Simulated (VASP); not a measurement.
All values below come from LDA (Ceperley-Alder, Perdew-Zunger), VASP's LDA PAW potentials (set 64) (plane waves; VASP 6.6.1).

VASP input:

**KPOINTS**
```
Automatic mesh
0
Gamma
16 16 16
0 0 0
```

File POSCAR:
```
In
1.0
 -1.5962527557   1.5962527557   2.4103837092
  1.5962527557  -1.5962527557   2.4103837092
  1.5962527557   1.5962527557  -2.4103837092
In
1
Cartesian
  0.0000000000   0.0000000000   0.0000000000
```

**INCAR**
```
! general
SYSTEM   =  In
PREC     =  Accurate
ENCUT    =  520
LREAL    =  .FALSE.
LASPH    =  .TRUE.

! electronic loop
EDIFF    =  1E-7
NELM     =  100
ALGO     =  Normal
LMAXMIX  =  4

! smearing
ISMEAR   =  1
SIGMA    =  0.1

! ions
IBRION   =  2
NSW      =  30
ISIF     =  4
EDIFFG   =  -0.01

! output
LWAVE    =  .FALSE.
LCHARG   =  .FALSE.
```

POTCAR, in this order: In_d (LDA.64 set). Program: vasp_std.

What VASP printed:

File OUTCAR:
```
 ion  position               nearest neighbor table
   1  0.000  0.000  0.000-
  LATTYP: Found a body centered tetragonal cell.
 ALAT       =     3.1925055114
 C/A-ratio  =     1.5100263418
 Subroutine PRICEL returns:
 Original cell was already a primitive cell.
 Subroutine GETGRP returns: Found 16 space group operations
The static configuration has the point symmetry D_4h.
The dynamic configuration has the point symmetry D_4h.
 Subroutine INISYM returns: Found 16 space group operations
 Subroutine IBZKPT returns following result:
 Found    349 irreducible k-points:

 Following reciprocal coordinates:
            Coordinates               Weight
  0.000000  0.000000  0.000000      1.000000
  0.062500 -0.000000  0.000000      8.000000
  0.125000 -0.000000  0.000000      8.000000
  0.187500 -0.000000  0.000000      8.000000
  0.250000 -0.000000  0.000000      8.000000
  0.312500 -0.000000  0.000000      8.000000
  0.375000 -0.000000  0.000000      8.000000
  0.437500 -0.000000  0.000000      8.000000
  0.500000 -0.000000  0.000000      4.000000
  0.062500  0.062500  0.000000      8.000000
  0.125000  0.062500  0.000000     16.000000
  0.187500  0.062500  0.000000     16.000000
  0.250000  0.062500  0.000000     16.000000
  0.312500  0.062500  0.000000     16.000000
  0.375000  0.062500  0.000000     16.000000
  0.437500  0.062500  0.000000     16.000000
  0.500000  0.062500  0.000000     16.000000
 -0.437500  0.062500 -0.000000     16.000000
 -0.375000  0.062500 -0.000000     16.000000
 -0.312500  0.062500 -0.000000     16.000000
 -0.250000  0.062500 -0.000000     16.000000
 -0.187500  0.062500 -0.000000     16.000000
 -0.125000  0.062500 -0.000000     16.000000
 -0.062500  0.062500  0.000000      4.000000
...
```

**OSZICAR**
```
       N       E                     dE             d eps       ncg     rms          rms(c)
DAV:   1     0.702387150506E+02    0.70239E+02   -0.65637E+03  7014   0.168E+03
DAV:   2    -0.555650594484E+00   -0.70794E+02   -0.69700E+02  7078   0.288E+02
DAV:   3    -0.319614582502E+01   -0.26405E+01   -0.26319E+01  8122   0.647E+01
DAV:   4    -0.325506608789E+01   -0.58920E-01   -0.58893E-01  8774   0.967E+00
DAV:   5    -0.325753513577E+01   -0.24690E-02   -0.24690E-02  8570   0.166E+00    0.272E+00
DAV:   6    -0.322602855667E+01    0.31507E-01   -0.54997E-02  8006   0.532E+00    0.132E+00
DAV:   7    -0.321861085292E+01    0.74177E-02   -0.15697E-02  9084   0.256E+00    0.280E-01
DAV:   8    -0.321783085318E+01    0.78000E-03   -0.78435E-04  7956   0.631E-01    0.270E-02
DAV:   9    -0.321783015242E+01    0.70076E-06   -0.13193E-05 10100   0.562E-02    0.170E-02
DAV:  10    -0.321783016198E+01   -0.95654E-08   -0.51288E-07  7956   0.985E-03
   1 F= -.32178302E+01 E0= -.32178875E+01  d E =-.321783E+01
       N       E                     dE             d eps       ncg     rms          rms(c)
DAV:   1    -0.321819945710E+01   -0.36930E-03   -0.11101E-02  8040   0.115E+00    0.916E-02
DAV:   2    -0.321801233023E+01    0.18713E-03   -0.24906E-04 10172   0.346E-01    0.601E-02
DAV:   3    -0.321789916930E+01    0.11316E-03   -0.13703E-04  8754   0.365E-01    0.147E-02
DAV:   4    -0.321790071171E+01   -0.15424E-05   -0.18398E-05  7580   0.514E-02    0.171E-02
DAV:   5    -0.321790066803E+01    0.43680E-07   -0.52979E-07  8530   0.106E-02
   2 F= -.32179007E+01 E0= -.32179430E+01  d E =-.705060E-04
       N       E                     dE             d eps       ncg     rms          rms(c)
DAV:   1    -0.322078159307E+01   -0.28809E-02   -0.99889E-02  7976   0.346E+00    0.275E-01
DAV:   2    -0.321909123631E+01    0.16904E-02   -0.22466E-03 10092   0.101E+00    0.181E-01
DAV:   3    -0.321807101169E+01    0.10202E-02   -0.12503E-03  8636   0.108E+00    0.443E-02
DAV:   4    -0.321808474849E+01   -0.13737E-04   -0.16516E-04  7562   0.154E-01    0.513E-02
DAV:   5    -0.321808436607E+01    0.38241E-06   -0.50443E-06 10014   0.323E-02    0.181E-02
DAV:   6    -0.321808422055E+01    0.14552E-06   -0.36500E-07  7534   0.891E-03    0.642E-03
DAV:   7    -0.321808421393E+01    0.66204E-08   -0.18151E-08  3818   0.340E-03
   3 F= -.32180842E+01 E0= -.32180987E+01  d E =-.254052E-03
       N       E                     dE             d eps       ncg     rms          rms(c)
DAV:   1    -0.322955489664E+01   -0.11471E-01   -0.39833E-01  7960   0.693E+00    0.547E-01
DAV:   2    -0.322271446999E+01    0.68404E-02   -0.90191E-03 10000   0.191E+00    0.360E-01
DAV:   3    -0.321861964106E+01    0.40948E-02   -0.50982E-03  8486   0.210E+00    0.872E-02
DAV:   4    -0.321867369522E+01   -0.54054E-04   -0.65128E-04  7550   0.302E-01    0.103E-01
DAV:   5    -0.321867210157E+01    0.15937E-05   -0.21179E-05  9844   0.661E-02    0.324E-02
DAV:   6    -0.321867155883E+01    0.54273E-06   -0.13809E-06  7616   0.165E-02    0.118E-02
DAV:   7    -0.321867152943E+01    0.29404E-07   -0.63627E-08  4214   0.671E-03
   4 F= -.32186715E+01 E0= -.32185679E+01  d E =-.841367E-03
       N       E                     dE             d eps       ncg     rms          rms(c)
DAV:   1    -0.326395286045E+01   -0.45281E-01   -0.15868E+00  7978   0.139E+01    0.109E+00
DAV:   2    -0.323624994006E+01    0.27703E-01   -0.36644E-02  9744   0.320E+00    0.720E-01
DAV:   3    -0.321963658658E+01    0.16613E-01   -0.21681E-02  8420   0.385E+00    0.174E-01
DAV:   4    -0.321983043935E+01   -0.19385E-03   -0.23831E-03  7616   0.566E-01    0.208E-01
DAV:   5    -0.321982583999E+01    0.45994E-05   -0.87647E-05  9962   0.129E-01    0.687E-02
DAV:   6    -0.321982324159E+01    0.25984E-05   -0.65044E-06  7620   0.392E-02    0.237E-02
DAV:   7    -0.321982314261E+01    0.98982E-07   -0.44465E-07  8178   0.136E-02
   5 F= -.32198231E+01 E0= -.32198906E+01  d E =-.199298E-02
       N       E                     dE             d eps       ncg     rms          rms(c)
DAV:   1    -0.322556729253E+01   -0.57441E-02   -0.20416E-01  8062   0.500E+00    0.393E-01
DAV:   2    -0.322203613785E+01    0.35312E-02   -0.46117E-03  9988   0.142E+00    0.258E-01
DAV:   3    -0.321990868794E+01    0.21274E-02   -0.26805E-03  8390   0.155E+00    0.598E-02
DAV:   4    -0.321994018184E+01   -0.31494E-04   -0.36638E-04  7514   0.225E-01    0.735E-02
DAV:   5    -0.321993968902E+01    0.49282E-06   -0.10043E-05 10000   0.434E-02    0.330E-02
DAV:   6    -0.321993927424E+01    0.41478E-06   -0.10438E-06  7558   0.146E-02    0.121E-02
DAV:   7    -0.321993925440E+01    0.19840E-07   -0.49348E-08  3928   0.514E-03
   6 F= -.32199393E+01 E0= -.32200517E+01  d E =-.210909E-02
       N       E                     dE             d eps       ncg     rms          rms(c)
DAV:   1    -0.322071266828E+01   -0.77339E-03   -0.26413E-02  8036   0.179E+00    0.141E-01
DAV:   2    -0.322025547334E+01    0.45719E-03   -0.60113E-04 10026   0.519E-01    0.923E-02
DAV:   3    -0.321997965211E+01    0.27582E-03   -0.34932E-04  8374   0.551E-01    0.218E-02
DAV:   4    -0.321998363574E+01   -0.39836E-05   -0.46766E-05  7528   0.803E-02    0.264E-02
DAV:   5    -0.321998355388E+01    0.81856E-07   -0.13701E-06  9810   0.164E-02    0.103E-02
DAV:   6    -0.321998350809E+01    0.45790E-07   -0.10865E-07  5300   0.483E-03
   7 F= -.32199835E+01 E0= -.32200918E+01  d E =-.215335E-02
```

File OUTCAR:
```
------------------------ aborting loop because EDIFF is reached ----------------------------------------
  FORCE on cell =-STRESS in cart. coord.  units (eV):
  Direction    XX          YY          ZZ          XY          YZ          ZX
  --------------------------------------------------------------------------------------
  Total        0.0097628      0.0097628      0.0081100     -0.0000000      0.0000000      0.0000000
  in kB        0.6367001      0.6367001      0.5289098     -0.0000000      0.0000000      0.0000000
  external PRESSURE =       0.6007700 kB  Pullay stress =       0.0000000 kB
  volume of cell :       24.57
      direct lattice vectors                 reciprocal lattice vectors
    -1.572995148  1.572995148  2.482188375     0.000000000  0.317864935  0.201435155
     1.572995148 -1.572995148  2.482188375     0.317864935  0.000000000  0.201435155
     1.572995148  1.572995148 -2.482188375     0.317864935  0.317864935  0.000000000
 POSITION                                       TOTAL-FORCE (eV/Angst)
 -----------------------------------------------------------------------------------
     -0.00000      0.00000      0.00000         0.000000      0.000000      0.000000
 -----------------------------------------------------------------------------------
    total drift:                               -0.000000     -0.000000     -0.000000
  FREE ENERGIE OF THE ION-ELECTRON SYSTEM (eV)
  ---------------------------------------------------
  free  energy   TOTEN  =        -3.2199835081 eV

  energy  without entropy=       -3.2203083079  energy(sigma->0) =       -3.22009177

 reached required accuracy - stopping structural energy minimisation
```
(Selected blocks of OUTCAR.)

CONTCAR:
```
In
   1.00000000000000
    -1.5729951482691851    1.5729951482691844    2.4821883749257014
     1.5729951482691851   -1.5729951482691857    2.4821883749257014
     1.5729951482691851    1.5729951482691857   -2.4821883749257014
  In
     1
Direct
     0.0000000000000000    0.0000000000000000    0.0000000000000000
```

The crystal is elemental In in the bct structure. This run relaxes the cell's shape (c/a) at fixed volume, so the volume isn't the equilibrium one and a small pressure remains. Symmetry was kept, so distortions that lower it aren't found.
